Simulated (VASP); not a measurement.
# GaICl₂: constrained RPA: how the levels kept from screening move one pair's Coulomb integrals

GaICl₂, molecule in box, 4 atoms in the cell. PBE, constrained RPA for the effective Coulomb interaction; PAW potentials Cl_GW, Ga_d_GW, I_GW (PBE set).

Room added around the molecule (Å): 8; Target states: HOMO and LUMO; Empty bands asked for: 402; Cutoff of the response function (eV): 80.

## Input

INCAR.step1:
```
  ALGO = Normal
  EDIFF = 1E-7
  ENCUT = 420
  GGA = PE
  ISMEAR = -1
  LASPH = True
  LCHARG = False
  LWAVE = True
  NELM = 150
  PREC = Accurate
  SIGMA = 0.02
```

INCAR.step2, as INCAR.step1 but for:
```
- NELM = 150
+ LOPTICS = True
+ NBANDS = 419
+ NELM = 40
+ NELMIN = 12
```

INCAR.step3:
```
  ALGO = CRPA
  ENCUT = 420
  ENCUTGW = 80
  GGA = PE
  ISMEAR = -1
  LASPH = True
  LCHARG = False
  LOCALIZED_BASIS = BLOCH
  LWAVE = False
  NBANDS = 420
  NTARGET_STATES = 17 18
  PREC = Accurate
  PRECFOCK = Fast
  SIGMA = 0.02
```

INCAR.step4, as INCAR.step3 but for:
```
+ NCRPA_BANDS = 17 18
```

INCAR.step5 to INCAR.step6 change the same tag again: NCRPA_BANDS = 16 17 18 19, 14 15 16 17 18 19 20.

KPOINTS:
```
k-points
0
Gamma
  1 1 1
```

POSCAR:
```
GaICl2
1.0
   10.5900000000      0.0000000000      0.0000000000
    0.0000000000     11.8500000000      0.0000000000
    0.0000000000      0.0000000000     10.6600000000
Cl Ga I
2 1 1
Direct
    0.6221671400      0.5408818600      0.6246904300
    0.4523560000      0.3374641300      0.4330956800
    0.4881539300      0.5079704600      0.4815853600
    0.3778328600      0.6625358700      0.3753095700
```

Commands (each step's output is kept before the next begins):
```
cat potpaw_PBE.64/Cl_GW/POTCAR potpaw_PBE.64/Ga_d_GW/POTCAR potpaw_PBE.64/I_GW/POTCAR > POTCAR
cp INCAR.step1 INCAR
mpirun -np 4 vasp_std > vasp.out
cp INCAR.step2 INCAR
mpirun -np 4 vasp_std > vasp.out
cp INCAR.step3 INCAR
mpirun -np 4 vasp_std > vasp.out
rm WFULL*.tmp
cp INCAR.step4 INCAR
mpirun -np 4 vasp_std > vasp.out
rm WFULL*.tmp
cp INCAR.step5 INCAR
mpirun -np 4 vasp_std > vasp.out
rm WFULL*.tmp
cp INCAR.step6 INCAR
mpirun -np 4 vasp_std > vasp.out
```

## Result

- Smallest screened Coulomb mean in the table (eV): 5.75
- Largest (eV): 5.85

The same integrals with different levels kept from screening:

| Transitions left out of the screening | Number of target states | Screened Coulomb mean (eV) | Screened exchange between states (eV) | Bare exchange between states (eV) |
|---|---|---|---|---|
| nothing | 2 | 5.75 | 0.13 | 0.23 |
| HOMO and LUMO (bands 17 to 18) | 2 | 5.75 | 0.15 | 0.23 |
| HOMO-1 to LUMO+1 (bands 16 to 19) | 2 | 5.78 | 0.15 | 0.23 |
| HOMO-3 to LUMO+2 (bands 14 to 20) | 2 | 5.85 | 0.15 | 0.23 |

Target levels:

| Band | Energy (eV) | Occupation |
|---|---|---|
| 17 | -6.46 | 1.00 |
| 18 | -2.59 | 0.00 |

VASP 6.6.1 took 203 s on 4 cores (AMD EPYC 7R43 (Zen 3)), a shared host.
